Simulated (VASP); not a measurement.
# Na2Li2Zr2Si5O16 in VASP: electric field gradients with PBE

Aim: the electric field gradients of Na2Li2Zr2Si5O16 with PBE.

Everything below comes from runs of VASP 6.6.1. Logs are shortened: lines on timing, memory, paths and dates and some standing lists are left out, and cuts for length are marked.

**1. The cell of the first run**

The cell holds a disordered packing, 27 atoms: a = 7.159 Å, b = 6.940 Å, c = 7.208 Å, α = 91.09°, β = 93.35°, γ = 90.52°.

**2. Electric field gradients, PBE**

INCAR reads:

```
SYSTEM = Na2Li2Zr2Si5O16
PREC = Accurate
ENCUT = 520
EDIFF = 1E-8
ISMEAR = 0
SIGMA = 0.01
LREAL = Auto
LASPH = .TRUE.
NELM = 60
ALGO = Normal
ISIF = 2
LWAVE = .FALSE.
LCHARG = .FALSE.
GGA = PE
LEFG = .TRUE.
ISYM = 0
NBANDS = 99
```

KPOINTS reads:

```
regular mesh
0
G
  2 2 2
  0 0 0
```

POSCAR reads:

```
Na2Li2Zr2Si5O16
1.0
    7.1556701600     -0.0328930900     -0.2102712500
   -0.0328930900      6.9398941000     -0.0680761500
   -0.2102712500     -0.0680761500      7.2043961900
Zr Si Na Li O
2 5 2 2 16
Direct
    0.0584411000      0.4939250400      0.5287675100
    0.1010568800      0.2876432500      0.0389357100
    0.0351778200      0.7682931800      0.1270055100
    0.5924050900      0.2388213200      0.1064998900
    0.5845939400      0.5184753900      0.4330792600
    0.6143438700      0.7845325100      0.0796437300
    0.3626112800      0.7559130400      0.7105567500
    0.3315718700      0.0260372500      0.3442689000
    0.9704282700     -0.0165685500      0.5949444900
    0.7750512500      0.5188850500      0.8432587300
    0.3480242300      0.1945496600      0.7421218100
    0.5693779700      0.3079917900      0.3282545900
    0.7725240000      0.5249366100      0.5709038700
    0.4213633600      0.9613773200      0.6367328500
    0.4848000600      0.7010268300      0.9037096600
    0.1317071300      0.5729690800      0.0539148800
    0.7848407100      0.3109923400      0.0201468500
    0.0813541500      0.2933255000      0.7392399000
    0.1391727700      0.7212953200      0.7124185700
    0.5700816600      0.6773690600      0.2707227100
    0.3964729400      0.2793705600      0.9905065800
    0.4048427400      0.5586766500      0.5643707000
    0.1171336900      0.9800446100      0.0761195500
    0.1130914000      0.3026284600      0.3316841000
    0.8231646600      0.7474241200      0.0120732700
    0.0220241600      0.7482831300      0.3515950600
    0.5904990300      0.0059375100      0.1395895500
```

Potentials or basis: VASP PAW PBE potentials, release 64 (Zr_sv, Si, Na_pv, Li_sv, O).

The run is started by

```
cat potpaw_PBE.64/Zr_sv/POTCAR potpaw_PBE.64/Si/POTCAR potpaw_PBE.64/Na_pv/POTCAR potpaw_PBE.64/Li_sv/POTCAR potpaw_PBE.64/O/POTCAR > POTCAR
mpirun -np 1 vasp_std > vasp.out
```

OUTCAR:

```text
SYSTEM = Na2Li2Zr2Si5O16
   PREC = Accurate
   ENCUT = 520
   EDIFF = 1E-8
   ISMEAR = 0
   LREAL = Auto
   LASPH = .TRUE.
   NELM = 60
   ISIF = 2
   GGA = PE
   ISYM = 0

 ion  position               nearest neighbor table
   1  0.058  0.494  0.529-  24 1.98  18 2.08  19 2.10  13 2.10  26 2.21  22 2.51   7 3.04  10 3.13
                             5 3.43   3 3.49   2 3.81
   2  0.101  0.288  0.039-  16 1.99  24 2.11  18 2.16  23 2.16  21 2.16  17 2.27  11 2.92  10 3.13
                             8 3.26   3 3.43   1 3.81
   3  0.035  0.768  0.127-  16 1.62  23 1.63  26 1.64  25 1.69   6 3.02   2 3.43   1 3.49
   4  0.592  0.239  0.106-  21 1.62  17 1.62  27 1.64  12 1.68   5 3.03
   5  0.585  0.518  0.433-  20 1.62  13 1.62  12 1.63  22 1.66   4 3.03   7 3.09   1 3.43
   6  0.614  0.785  0.080-  27 1.60  25 1.62  15 1.62  20 1.62  10 2.79   3 3.02   7 3.13
   7  0.363  0.756  0.711-  14 1.59  19 1.62  15 1.65  22 1.75   1 3.04   5 3.09   6 3.13
   8  0.332  0.026  0.344-  14 2.22   2 3.26
   9  0.970  0.983  0.595-  19 2.34
  10  0.775  0.519  0.843-  17 1.94  13 1.96  25 2.00   6 2.79   2 3.13   1 3.13
  11  0.348  0.195  0.742-  14 1.87  21 1.89  18 2.03   2 2.92
  12  0.569  0.308  0.328-   5 1.63   4 1.68
  13  0.773  0.525  0.571-   5 1.62  10 1.96   1 2.10
  14  0.421  0.961  0.637-   7 1.59  11 1.87   8 2.22
  15  0.485  0.701  0.904-   6 1.62   7 1.65
  16  0.132  0.573  0.054-   3 1.62   2 1.99
  17  0.785  0.311  0.020-   4 1.62  10 1.94   2 2.27
  18  0.081  0.293  0.739-  11 2.03   1 2.08   2 2.16
  19  0.139  0.721  0.712-   7 1.62   1 2.10   9 2.34
  20  0.570  0.677  0.271-   5 1.62   6 1.62
  21  0.396  0.279  0.991-   4 1.62  11 1.89   2 2.16
  22  0.405  0.559  0.564-   5 1.66   7 1.75   1 2.51
  23  0.117  0.980  0.076-   3 1.63   2 2.16
  24  0.113  0.303  0.332-   1 1.98   2 2.11
  25  0.823  0.747  0.012-   6 1.62   3 1.69  10 2.00
  26  0.022  0.748  0.352-   3 1.64   1 2.21
  27  0.590  0.006  0.140-   6 1.60   4 1.64

IMPORTANT INFORMATION: All symmetrisations will be switched off!
NOSYMM: (Re-)initialisation of all symmetry stuff for point group C_1.

----------------------------------------------------------------------------------------

                                     Primitive cell

  volume of cell :     357.4186

[... 941 lines left out ...]
  Direction    XX          YY          ZZ          XY          YZ          ZX
  --------------------------------------------------------------------------------------
  -------------------------------------------------------------------------------------
  Total        0.2600910      0.3401671      0.2253523      0.0053811      0.0156398      0.0187169
  in kB        1.1658929      1.5248450      1.0101719      0.0241217      0.0701076      0.0839011
  external PRESSURE =       1.2336366 kB  Pullay stress =       0.0000000 kB

 VOLUME and BASIS-vectors are now :
 -----------------------------------------------------------------------------
  energy-cutoff  :      520.00
  volume of cell :      357.42
      direct lattice vectors                 reciprocal lattice vectors
     7.155670160 -0.032893090 -0.210271250     0.139872704  0.000703067  0.004089041
    -0.032893090  6.939894100 -0.068076150     0.000703067  0.144111309  0.001382264
    -0.210271250 -0.068076150  7.204396190     0.004089041  0.001382264  0.138936544

 POSITION                                       TOTAL-FORCE (eV/Angst)
 -----------------------------------------------------------------------------------
      0.29075      3.38987      3.76354        -0.021244      0.020304      0.030575
      0.70548      1.99024      0.23968         0.004554     -0.035757     -0.018919
      0.19974      5.32207      0.85530        -0.014760      0.013363     -0.034317
      4.20881      1.63066      0.62644         0.017633     -0.033990      0.039556
      4.07504      3.54945      2.96186        -0.067651     -0.002683     -0.001419
      4.35349      5.41894      0.39120        -0.034405     -0.007427      0.031589
[... 19 lines left out ...]
      0.05905      5.16835      2.47746        -0.010231     -0.003104      0.044791
      4.19587      0.01228      0.88109        -0.019190      0.007579     -0.025837
 -----------------------------------------------------------------------------------
    total drift:                               -0.003885      0.001956      0.013708

  FREE ENERGIE OF THE ION-ELECTRON SYSTEM (eV)
  ---------------------------------------------------
  free  energy   TOTEN  =      -202.8507852741 eV

  energy  without entropy=     -202.8507852741  energy(sigma->0) =     -202.85078527

 Electric field gradients (V/A^2)
---------------------------------------------------------------------
 ion       V_xx      V_yy      V_zz      V_xy      V_xz      V_yz
---------------------------------------------------------------------
   1     149.604   -94.252   -55.353    39.641    19.680   -44.397
   2     111.371   -75.082   -36.289    -5.176    13.444    13.217
   3      34.063   -29.815    -4.248     1.240     8.027     1.730
   4     -35.934    20.577    15.357    -7.903    -0.197     7.487
   5       2.009     8.035   -10.044     8.248   -13.842    -7.566
   6       1.495     1.456    -2.951     1.461     2.091    -9.398
[... 19 lines left out ...]
  26     -16.979   -20.028    37.008     2.479    -3.469   -22.403
  27     -44.463    83.661   -39.198     1.570    -5.028    11.990
---------------------------------------------------------------------

 Electric field gradients after diagonalization (V/A^2)
 (convention: |V_zz| > |V_xx| > |V_yy|)
----------------------------------------------------------------------
 ion       V_xx      V_yy      V_zz     asymmetry (V_yy - V_xx)/ V_zz
----------------------------------------------------------------------
   1    -130.182   -26.471   156.653       0.662
   2     -79.578   -33.091   112.669       0.413
   3     -29.939    -5.775    35.714       0.677
   4      26.597    10.435   -37.031       0.436
   5     -19.254    -1.488    20.742       0.857
   6       8.909     2.014   -10.923       0.631
[... 19 lines left out ...]
  26     -27.912   -17.113    45.025       0.240
  27     -47.965   -36.864    84.829       0.131
----------------------------------------------------------------------

           NMR quadrupolar parameters

 Cq : quadrupolar parameter    Cq=e*Q*V_zz/h
 eta: asymmetry parameters     (V_yy - V_xx)/ V_zz
 Q  : nuclear electric quadrupole moment in mb (millibarn)
----------------------------------------------------------------------
 ion       Cq(MHz)       eta       Q (mb)
----------------------------------------------------------------------
   1       0.379       0.662       1.000
   2       0.272       0.413       1.000
   3       0.086       0.677       1.000
   4      -0.090       0.436       1.000
   5       0.050       0.857       1.000
   6      -0.026       0.631       1.000
[... 19 lines left out ...]
  26       0.109       0.240       1.000
  27       0.205       0.131       1.000
----------------------------------------------------------------------
```

OSZICAR:

```text
N       E                     dE             d eps       ncg     rms          rms(c)
DAV:   1     0.161680840909E+04    0.16168E+04   -0.80851E+04  1584   0.164E+03
DAV:   2    -0.355576158780E+02   -0.16524E+04   -0.15683E+04  1856   0.437E+02
DAV:   3    -0.223158070768E+03   -0.18760E+03   -0.18518E+03  1941   0.163E+02
[... 13 lines left out ...]
DAV:  17    -0.202850784621E+03   -0.10098E-05   -0.64864E-06  1776   0.108E-02    0.397E-03
DAV:  18    -0.202850785241E+03   -0.62007E-06   -0.27649E-06  2232   0.597E-03    0.216E-03
DAV:  19    -0.202850785256E+03   -0.15263E-07   -0.23967E-07  1936   0.225E-03    0.110E-03
DAV:  20    -0.202850785270E+03   -0.13388E-07   -0.79893E-08  1832   0.111E-03    0.570E-04
DAV:  21    -0.202850785274E+03   -0.45729E-08   -0.12156E-08  1128   0.526E-04
   1 F= -.20285079E+03 E0= -.20285079E+03  d E =-.171064E-81
```

stdout:

```text
POSCAR found type information on POSCAR ZrSiNaLiO
 POSCAR found :  5 types and      27 ions
 scaLAPACK will be used
 LDA part: xc-table for (Slater+PW92), standard interpolation
 POSCAR, INCAR and KPOINTS ok, starting setup
 FFT: planning ... GRIDC
 FFT: planning ... GRID_SOFT
 FFT: planning ... GRID
 WAVECAR not read
 entering main loop
ion   1
     0.0000523    -1.0994357     3.3855286     1.5895349    -1.2165695    -3.4405539
     0.0000720    -1.0994357     3.3855285     1.5895349    -1.2165695    -3.4405539
     0.0000992    -1.0994357     3.3855285     1.5895349    -1.2165695    -3.4405539
     0.0001366    -1.0994357     3.3855285     1.5895349    -1.2165695    -3.4405538

     0.0000523   -37.0878773    42.8270454    44.6274255   -18.7485990  -113.2576423
     0.0000720   -37.0866415    42.8260578    44.6262632   -18.7481027  -113.2539076
     0.0000992   -37.0846757    42.8244959    44.6244282   -18.7473156  -113.2479552
     0.0001366   -37.0815648    42.8220398    44.6215474   -18.7460736  -113.2385159
[... 106 lines left out ...]
     0.0000222    -0.7120400     1.0770140     0.1570090     0.2642560    -0.2126974
     0.0000306    -0.7120400     1.0770140     0.1570090     0.2642560    -0.2126974
     0.0000422    -0.7120400     1.0770140     0.1570090     0.2642560    -0.2126974
     0.0000581    -0.7120400     1.0770140     0.1570090     0.2642560    -0.2126974

ion  12
     0.0000293    -0.9714061   -12.0182050    -9.5660328
```

Wall time 9.6 min (1 thread of AMD EPYC 7R43 (Zen 3), shared host); peak memory 0.46 GiB.

What came out:

* Free energy: -202.8508 eV
* Largest force: 0.089 eV/Å
* Band gap on the k mesh: 3.90 eV
* Largest electric field gradient by atom: Zr +156.7, +112.7; Si +35.7, -37.0, +20.7, -10.9, +53.8; Na -20.4, -17.6; Li +2.0, +2.3; O +82.5, +54.2, +45.8, +91.1, +52.5, +63.9, +9.9, +46.2, +94.4, +62.4, +70.4, +56.9, +19.6, +68.9, +45.0, +84.8 V/Å²

Forces in eV/Å, atoms in the order of the input:
```
Zr  -0.021  0.020  0.031
Zr   0.005 -0.036 -0.019
Si  -0.015  0.013 -0.034
Si   0.018 -0.034  0.040
Si  -0.068 -0.003 -0.001
Si  -0.034 -0.007  0.032
Si   0.039 -0.078  0.016
Na   0.005  0.011 -0.001
Na   0.000  0.007  0.000
Li   0.004  0.002  0.001
Li  -0.001  0.008 -0.025
O    0.004 -0.009 -0.010
O    0.031  0.012  0.022
O    0.029  0.061 -0.022
O   -0.002  0.001 -0.025
O    0.019  0.000 -0.017
O    0.037  0.013 -0.014
O    0.000 -0.018  0.005
O   -0.054 -0.011  0.009
O    0.036  0.005  0.001
O   -0.055  0.005 -0.004
O   -0.007  0.026  0.019
O    0.012  0.035 -0.006
O    0.013 -0.022 -0.027
O    0.036 -0.007  0.013
O   -0.010 -0.003  0.045
O   -0.019  0.008 -0.026
```

Levels at points of the mesh, in eV from the valence-band top:
```
           k point  band 77  band 78  band 79  band 80  band 81  band 82  band 83  band 84
(0.00, 0.00, 0.00)    -0.74    -0.59    -0.52     0.00     3.90     4.24     4.75     4.84
(0.50, 0.00, 0.00)    -0.81    -0.66    -0.55    -0.01     4.13     4.63     4.70     4.78
(0.00, 0.50, 0.00)    -0.80    -0.62    -0.48    -0.01     4.20     4.61     4.69     4.86
(0.50, 0.50, 0.00)    -0.79    -0.60    -0.47    -0.02     4.13     4.47     4.72     4.80
(0.00, 0.00, 0.50)    -0.79    -0.74    -0.55    -0.38     4.11     4.51     4.66     4.74
(0.50, 0.00, 0.50)    -0.84    -0.78    -0.57    -0.36     3.99     4.53     4.68     4.75
(0.00, 0.50, 0.50)    -0.81    -0.61    -0.56    -0.34     4.13     4.51     4.57     4.83
(0.50, 0.50, 0.50)    -0.75    -0.59    -0.55    -0.32     4.03     4.40     4.57     4.72
```

Electric field gradients, principal values (V/Å²):
| atom | least | middle | greatest (by size) |
| --- | --- | --- | --- |
| 1 Zr | -26.471 | -130.182 | 156.653 |
| 2 Zr | -33.091 | -79.578 | 112.669 |
| 3 Si | -5.775 | -29.939 | 35.714 |
| 4 Si | 10.435 | 26.597 | -37.031 |
| 5 Si | -1.488 | -19.254 | 20.742 |
| 6 Si | 2.014 | 8.909 | -10.923 |
| 7 Si | -5.228 | -48.541 | 53.770 |
| 8 Na | 6.728 | 13.687 | -20.415 |
| 9 Na | 1.045 | 16.597 | -17.643 |
| 10 Li | -0.598 | -1.404 | 2.002 |
| 11 Li | -0.479 | -1.806 | 2.285 |
| 12 O | -21.951 | -60.554 | 82.505 |
| 13 O | -14.712 | -39.524 | 54.236 |
| 14 O | -15.706 | -30.117 | 45.823 |
| 15 O | -29.419 | -61.657 | 91.076 |
| 16 O | -13.799 | -38.675 | 52.474 |
| 17 O | -25.407 | -38.481 | 63.888 |
| 18 O | -1.102 | -8.828 | 9.931 |
| 19 O | -4.800 | -41.357 | 46.157 |
| 20 O | -38.285 | -56.118 | 94.404 |
| 21 O | -14.437 | -47.919 | 62.355 |
| 22 O | -2.592 | -67.846 | 70.437 |
| 23 O | -20.841 | -36.068 | 56.909 |
| 24 O | -6.064 | -13.487 | 19.551 |
| 25 O | -12.794 | -56.151 | 68.944 |
| 26 O | -17.113 | -27.912 | 45.025 |
| 27 O | -36.864 | -47.965 | 84.829 |

Caveat: the k points lie up to 0.45 Å⁻¹ apart; the cutoff is under 1.25 times the usual one of these potentials, so pressure, stress and relaxed cells hold a basis-set (Pulay) error; without QUAD_EFG the Cq values of the log hold for a quadrupole moment of 1 mb, not for the nuclei.
